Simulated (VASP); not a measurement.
VASP runs on CsI (a trial cell in the tenorite structure, space group C2/c) share one base input (PBE GGA, plane waves, VASP's PBE PAW potentials (set 64)) and change the settings named in each case.

### KPOINTS
```
Regular mesh
0
gamma
 4 4 2
```

**INCAR**
```
SYSTEM = CsI
PREC = Accurate
ENCUT = 400
EDIFF = 1E-6
NELM = 100
ALGO = Normal
LREAL = .FALSE.
LASPH = .TRUE.
ISMEAR = 0
SIGMA = 0.05
GGA = PE
LMAXMIX = 4
LWAVE = .FALSE.
LCHARG = .FALSE.
ISIF = 2
```

**POSCAR**
```
CsI
1
    4.7463080000    -3.4685340000     0.0000000000
    4.7463080000     3.4685340000     0.0000000000
   -1.7227370000     0.0000000000    10.2507020000
Cs I
2 2
Direct
  0.0000000000   0.5000000000   0.0000000000
  0.5000000000   0.0000000000   0.5000000000
  0.5816000000   0.4184000000   0.2500000000
  0.4184000000   0.5816000000   0.7500000000
```

POTCAR, in this order: Cs_sv I (PBE.64 set). Program: vasp_std.

| change | E(σ→0) (eV/atom) | largest force (eV/Å) | gap on the mesh (eV) | −TS (eV) |
|---|---|---|---|---|
| base run | -2.6265 | 0.024 | 3.19 | 0.0000 |
| NELECT = 31.5 | -2.3741 | 0.007 | 0.00 | -0.0199 |
| NELECT = 31.9 | -2.5795 | 0.018 | 0.00 | -0.0059 |
| NELECT = 31.98 | -2.6173 | 0.022 | 0.00 | -0.0015 |
| NELECT = 32.02 | … | … | 0.00 | … |
| NELECT = 32.1 | -2.5884 | 0.022 | 0.00 | -0.0023 |
| NELECT = 32.5 | … | … | 0.00 | … |

Problem. Fill in the missing entries.

Solution. 
- NELECT = 32.02, E(σ→0) (eV/atom): -2.6198
- NELECT = 32.02, largest force (eV/Å): 0.023
- NELECT = 32.02, −TS (eV): -0.0008
- NELECT = 32.5, E(σ→0) (eV/atom): -2.4124
- NELECT = 32.5, largest force (eV/Å): 0.005
- NELECT = 32.5, −TS (eV): -0.0018

Charged cells carry a uniform compensating background, and their energies depend on the zero chosen for the average potential. Their gap of 0.00 means that the Fermi level lies in a partly filled band, not that the gap between valence and conduction bands has closed. On this coarse mesh the added electrons fill only a few k-points, so −TS follows the mesh and is not a converged trend with doping. Unless said otherwise, spin-orbit coupling is left out, though it shifts the bands of the heavy elements here.

Left out are runs that ran out of time, are held back, or changed the cell or the kind of run, fixed moments of cells without a moment, rows past the twelfth, gaps on odd meshes, pressures of charged cells and columns that move by less than the noise.

The structure was generated: CsI was put into the tenorite type (C2/c), which need not be its known phase. The cell was not relaxed at this level.
